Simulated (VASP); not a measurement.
# YRhN2 (alpha-NaFeO2 type (invented)) (C2/m) in VASP: relaxation of the atoms with PBEsol

Aim: the relaxation of the atoms of YRhN2 (alpha-NaFeO2 type (invented)) with PBEsol.

All numbers are computed with VASP 6.6.1; they aren't measurements. Logs are shortened: lines on timing, memory, paths and dates and some standing lists are left out, and cuts for length are marked.

### 1 The cell of the first run

Symmetry: C2/m, No. 12, monoclinic system. The conventional cell has a = 5.762 Å, b = 3.310 Å, c = 5.050 Å, α = 90.00°, β = 112.36°, γ = 90.00°. Within 3.1 Å of Y (site symmetry 2/m) lie 6 N at 2.34 to 2.35 Å and 6 Rh at 3.02 Å. Rh (site symmetry 2/m) has 6 N at 2.15 to 2.16 Å within 2.8 Å. N (site symmetry m) has 3 Rh at 2.15 to 2.16 Å and 3 Y at 2.34 to 2.35 Å and 3 N at 2.74 Å within 2.8 Å.

### 2 Relaxation of the atoms, PBEsol (strain xx of -0.005)

INCAR reads:

```
ALGO = Normal
EDIFF = 1E-6
EDIFFG = -0.002
ENCUT = 520
GGA = PS
IBRION = 2
ISIF = 2
ISMEAR = 0
KPAR = 4
LASPH = T
LCHARG = F
LREAL = F
LWAVE = F
NELM = 80
NSW = 50
PREC = Accurate
SIGMA = 0.01
```

KPOINTS reads:

```
k-points
0
Gamma
  9 9 9
```

POSCAR reads:

```
YRhN2
1.0
    1.6551644222      0.9604115329      4.6705833640
   -1.6551644222      0.9604115329      4.6705833640
    0.0000000000     -1.9208235165      4.6705832713
Y Rh N
1 1 2
Direct
    1.0000000000      0.0000000000      0.0000000000
    0.5000000000      0.5000000000      0.5000000000
    0.2366227319      0.2366227319      0.2366227319
    0.7633772681      0.7633772681      0.7633772681
```

Potentials or basis: VASP PAW PBE potentials, release 64 (Y_sv, Rh_pv, N).

The run is started by

```bash
cat potpaw_PBE.64/Y_sv/POTCAR potpaw_PBE.64/Rh_pv/POTCAR potpaw_PBE.64/N/POTCAR > POTCAR
mpirun -np 4 vasp_std > vasp.out
```

OUTCAR:

```text
EDIFF = 1E-6
   EDIFFG = -0.002
   ENCUT = 520
   GGA = PS
   IBRION = 2
   ISIF = 2
   ISMEAR = 0
   LASPH = T
   LREAL = F
   NELM = 80
   NSW = 50
   PREC = Accurate

 ion  position               nearest neighbor table
   1  0.000  0.000  0.000-   4 2.34   4 2.34   3 2.34   3 2.34   4 2.35   3 2.35   2 3.02   2 3.02
                             2 3.02   2 3.02   2 3.02   2 3.02
   2  0.500  0.500  0.500-   3 2.15   3 2.15   4 2.15   4 2.15   3 2.16   4 2.16   1 3.02   1 3.02
                             1 3.02   1 3.02   1 3.02   1 3.02
   3  0.237  0.237  0.237-   2 2.15   2 2.15   2 2.16   1 2.34   1 2.34   1 2.35
   4  0.763  0.763  0.763-   2 2.15   2 2.15   2 2.16   1 2.34   1 2.34   1 2.35

  LATTYP: Found a base centered monoclinic cell.
 ALAT       =     5.7624700988
 B/A-ratio  =     0.5744635178
 C/A-ratio  =     0.8763845403
 COS(beta)  =    -0.3803505402

  Lattice vectors:

 A1 = (   1.6551644222,   2.8812350494,   0.0000000927)
 A2 = (  -1.6551644222,   2.8812350494,   0.0000000927)
 A3 = (   0.0000000000,  -1.9208235165,   4.6705832713)

Analysis of symmetry for initial positions (statically):
=====================================================================
 Subroutine PRICEL returns:
 Original cell was already a primitive cell.

 Routine SETGRP: Setting up the symmetry group for a
 base centered monoclinic supercell.

 Subroutine GETGRP returns: Found  4 space group operations
 (whereof  4 operations were pure point group operations)
 out of a pool of  4 trial point group operations.

The static configuration has the point symmetry C_2h.

Analysis of symmetry for dynamics (positions and initial velocities):
=====================================================================
 Subroutine PRICEL returns:
 Original cell was already a primitive cell.

 Routine SETGRP: Setting up the symmetry group for a
 base centered monoclinic supercell.

 Subroutine GETGRP returns: Found  4 space group operations
 (whereof  4 operations were pure point group operations)
 out of a pool of  4 trial point group operations.

The dynamic configuration has the point symmetry C_2h.

 Subroutine INISYM returns: Found  4 space group operations
 (whereof  4 operations are pure point group operations),
 and found     1 'primitive' translations

----------------------------------------------------------------------------------------

                                     Primitive cell

  volume of cell :      44.5473

  direct lattice vectors                    reciprocal lattice vectors
     1.655164422  0.960411533  4.670583364     0.302084792  0.173536690  0.071368678
    -1.655164422  0.960411533  4.670583364    -0.302084792  0.173536690  0.071368678
     0.000000000 -1.920823517  4.670583271     0.000000000 -0.347073387  0.071368662

  length of vectors
     5.047406120  5.047406120  5.050139709     0.355617340  0.355617340  0.354335183

  position of ions in fractional coordinates (direct lattice)
     0.000000000  0.000000000  0.000000000
     0.500000000  0.500000000  0.500000000
     0.236622732  0.236622732  0.236622732
     0.763377268  0.763377268  0.763377268

  ion indices of the primitive-cell ions
   primitive index   ion index
                 1           1
                 2           2
                 3           3
                 4           4

----------------------------------------------------------------------------------------

 KPOINTS: k-points

Automatic generation of k-mesh.
 Grid dimensions read from file:
 generate k-points for:    9    9    9

 Generating k-lattice:

  Cartesian coordinates                     Fractional coordinates (reciprocal lattice)
     0.033564977  0.019281854  0.007929853     0.111111111  0.000000000  0.000000000
    -0.033564977  0.019281854  0.007929853     0.000000000  0.111111111  0.000000000
     0.000000000 -0.038563710  0.007929851    -0.000000000 -0.000000000  0.111111111

  Length of vectors
     0.039513038  0.039513038  0.039370576

  Shift w.r.t. Gamma in fractional coordinates (k-lattice)
     0.000000000  0.000000000  0.000000000

 Subroutine IBZKPT returns following result:
 ===========================================

 Found    205 irreducible k-points:

 Following reciprocal coordinates:
            Coordinates               Weight
  0.000000  0.000000  0.000000      1.000000
  0.111111 -0.000000 -0.000000      4.000000
  0.222222  0.000000 -0.000000      4.000000
  0.333333 -0.000000  0.000000      4.000000
  0.444444  0.000000 -0.000000      4.000000
  0.111111  0.111111 -0.000000      2.000000
[... 16 lines left out ...]
 -0.333333  0.333333  0.000000      2.000000
  0.444444  0.444444 -0.000000      2.000000
 [... further k-points ...]
   k-points           NKPTS =    205   k-points in BZ     NKDIM =    205   number of bands    NBANDS=     22
   number of dos      NEDOS =    301   number of ions     NIONS =      4
   total plane-waves  NPLWV =  64000
   dimension x,y,z NGX =    40 NGY =   40 NGZ =   40
   dimension x,y,z NGXF=    80 NGYF=   80 NGZF=   80
   ions per type =               1   1   2
   NGX,Y,Z   is equivalent  to a cutoff of  13.17, 13.17, 13.17 a.u.
   NGXF,Y,Z  is equivalent  to a cutoff of  26.35, 26.35, 26.34 a.u.
 SYSTEM =  unknown system
   PREC   = accura    normal or accurate (medium, high low for compatibility)
   ISTART =      0    job   : 0-new  1-cont  2-samecut
   ICHARG =      2    charge: 1-file 2-atom 10-const
   ISPIN  =      1    spin polarized calculation?
   LNONCOLLINEAR =      F non collinear calculations
   LSORBIT =      F    spin-orbit coupling
   LASPH  =      T    aspherical Exc in radial PAW
   ENCUT  =  520.0 eV  38.22 Ry    6.18 a.u.   9.38  9.38  9.39*2*pi/ulx,y,z
   NELM   =     80;   NELMIN=  2; NELMDL= -5     # of ELM steps
   EDIFF  = 0.1E-05   stopping-criterion for ELM
   LREAL  =      F    real-space projection
   EDIFFG = -.2E-02   stopping-criterion for IOM
   NSW    =     50    number of steps for IOM
   IBRION =      2    ionic relax: 0-MD 1-quasi-New 2-CG
   NFREE  =      1    steps in history (QN), initial steepest desc. (CG)
   ISIF   =      2    stress and relaxation
   ISYM   =      2    0-nonsym 1-usesym 2-fastsym
   POTIM  = 0.5000    time-step for ionic-motion
   TEBEG  =    0.0;   TEEND  =   0.0 temperature during run
   PSTRESS=    0.0 pullay stress
   NELECT =      36.0000    total number of electrons
   NUPDOWN=      -1.0000    fix difference up-down
   EMIN   =  10.00;   EMAX   =-10.00  energy-range for DOS
   EFERMI =   0.00;   METHOD = LEGACY
   ISMEAR =     0;   SIGMA  =   0.01  broadening in eV -4-tet -1-fermi 0-gaus
   EFERMI_NEDOS =   21; number of points for ismear=-14 and -15
   IALGO  =     38    algorithm
   IMIX   =      4    mixing-type and parameters
     AMIX     =   0.40;   BMIX     =  1.00
     AMIX_MAG =   1.60;   BMIX_MAG =  1.00
  volume/ion in A,a.u.               =      11.14        75.15
  Fermi-wavevector in a.u.,A,eV,Ry     =   1.524879  2.881603 31.637023  2.325256
  Thomas-Fermi vector in A             =   2.633126
   LORBIT       =      0    0 simple, 1 ext, 2 COOP (PROOUT), +10 PAW based schemes
   GGA     = PS    functional components
   LHFCALC =     F    Hartree Fock is set to
   AEXX    =    0.0000 exact exchange contribution
   IVDW    =     0    specifies the selected vdW correction
   LEPSILON=     F    determine dielectric tensor
   LRPA    =     F    only Hartree local field effects (RPA)
 conjugate gradient relaxation of ions
 non-spin polarized calculation
 Gauss-broadening in eV      SIGMA  =   0.01
  energy-cutoff  :      520.00
  volume of cell :       44.55
 maximum number of plane-waves:      1212
 NGX is ok and might be reduce to    40
   NGX = 19   NGY = 19   NGZ = 19

 number of electron      36.0000001 magnetization

 Free energy of the ion-electron system (eV)
  ---------------------------------------------------
  ext. energy  EPLUGINS =         0.00000000
  ---------------------------------------------------
  free energy    TOTEN  =       -35.50224306 eV

  energy without entropy =      -35.50224306  energy(sigma->0) =      -35.50224306

 E-fermi :   8.1258     XC(G=0): -13.0750

 val. band max:        8.0350202455   @ k =   0.4444   0.2222   0.2222
 cond. band min:       9.2566123837   @ k =   0.0000   0.0000   0.0000
 fundamental gap:      1.2215921382
 Fermi energy:         8.1258250101

 k-point     1 :       0.0000    0.0000    0.0000
  band No.  band energies     occupation
      1     -38.7087      2.00000
      2     -38.7042      2.00000
      3     -38.6572      2.00000
      4     -33.1731      2.00000
      5     -13.7459      2.00000
      6     -12.8392      2.00000
[... 14 lines left out ...]
     21      12.4325      0.00000
     22      12.8339      0.00000

 k-point     2 :       0.1111   -0.0000   -0.0000
  band No.  band energies     occupation
      1     -38.7146      2.00000
      2     -38.7090      2.00000
      3     -38.6560      2.00000
      4     -33.1567      2.00000
      5     -13.7092      2.00000
      6     -13.0174      2.00000
[... 14 lines left out ...]
     21      12.1161      0.00000
     22      12.5461      0.00000

 k-point     3 :       0.2222    0.0000   -0.0000
  band No.  band energies     occupation
      1     -38.7358      2.00000
      2     -38.7147      2.00000
      3     -38.6527      2.00000
      4     -33.1148      2.00000
      5     -13.6146      2.00000
      6     -13.4345      2.00000
[... 14 lines left out ...]
     21      11.5257      0.00000
     22      12.7659      0.00000
[... 476 lines left out ...]
 k-point    23 :      -0.3333    0.3333    0.0000
  band No.  band energies     occupation
      1     -38.7581      2.00000
      2     -38.7556      2.00000
      3     -38.6448      2.00000
      4     -33.0158      2.00000
      5     -13.7515      2.00000
      6     -13.7291      2.00000
[... 14 lines left out ...]
     21      12.3829      0.00000
     22      13.0587      0.00000

 k-point    24 :       0.4444    0.4444   -0.0000
  band No.  band energies     occupation
      1     -38.7776      2.00000
      2     -38.7206      2.00000
      3     -38.6469      2.00000
      4     -33.0403      2.00000
      5     -14.0914      2.00000
      6     -13.3939      2.00000
[... 14 lines left out ...]
     21      11.8676      0.00000
     22      14.1822      0.00000

 [... further k-points ...]

------------------------ aborting loop because EDIFF is reached ----------------------------------------

  FORCE on cell =-STRESS in cart. coord.  units (eV):
  Direction    XX          YY          ZZ          XY          YZ          ZX
  --------------------------------------------------------------------------------------
  -------------------------------------------------------------------------------------
  Total        0.6190554      0.1312736      0.1646403      0.0000000      0.0574676      0.0000000
  in kB       22.2648188      4.7213601      5.9214200      0.0000000      2.0668678      0.0000000
  external PRESSURE =      10.9691996 kB  Pullay stress =       0.0000000 kB

 VOLUME and BASIS-vectors are now :
 -----------------------------------------------------------------------------
  energy-cutoff  :      520.00
  volume of cell :       44.55
      direct lattice vectors                 reciprocal lattice vectors
     1.655164422  0.960411533  4.670583364     0.302084792  0.173536690  0.071368678
    -1.655164422  0.960411533  4.670583364    -0.302084792  0.173536690  0.071368678
     0.000000000 -1.920823517  4.670583271     0.000000000 -0.347073387  0.071368662

 POSITION                                       TOTAL-FORCE (eV/Angst)
 -----------------------------------------------------------------------------------
      0.00000      0.00000      0.00000         0.000000      0.000000      0.000000
      0.00000     -0.00000      7.00587         0.000000     -0.000000      0.000000
      0.00000     -0.00000      3.31550         0.000000     -0.000865      0.000426
      0.00000     -0.00000     10.69625         0.000000      0.000865     -0.000426
 -----------------------------------------------------------------------------------
    total drift:                               -0.000000      0.000000      0.000000

  FREE ENERGIE OF THE ION-ELECTRON SYSTEM (eV)
  ---------------------------------------------------
  free  energy   TOTEN  =       -35.5022430562 eV

  energy  without entropy=      -35.5022430562  energy(sigma->0) =      -35.50224306

 reached required accuracy - stopping structural energy minimisation
```

Wall time 1.7 min (4 MPI ranks of Intel Xeon Platinum 8259CL at 2.50GHz (Skylake/Cascade Lake), shared host); peak memory 0.43 GiB.

Results:

```yaml
Free_energy: -35.5022 eV
Pressure_after_relaxing: 1.1 GPa
Band_gap_on_the_k_mesh: 1.22 eV (least direct gap 1.29 eV)
```

Stress tensor (GPa, compression positive):
```
2.23 0.00 0.00
0.00 0.47 0.21
0.00 0.21 0.59
```

Final structure:
```
Y Rh N
1.0
     1.65516    0.96041    4.67058
    -1.65516    0.96041    4.67058
     0.00000   -1.92082    4.67058
Y Rh N
1 1 2
Direct
  0.00000 0.00000 0.00000
  0.50000 0.50000 0.50000
  0.23662 0.23662 0.23662
  0.76338 0.76338 0.76338
```

Caveat: the cell differs from its parent crystal (strain xx of -0.005); the PAW data sets were made with another functional, which shifts forces and pressure a little.
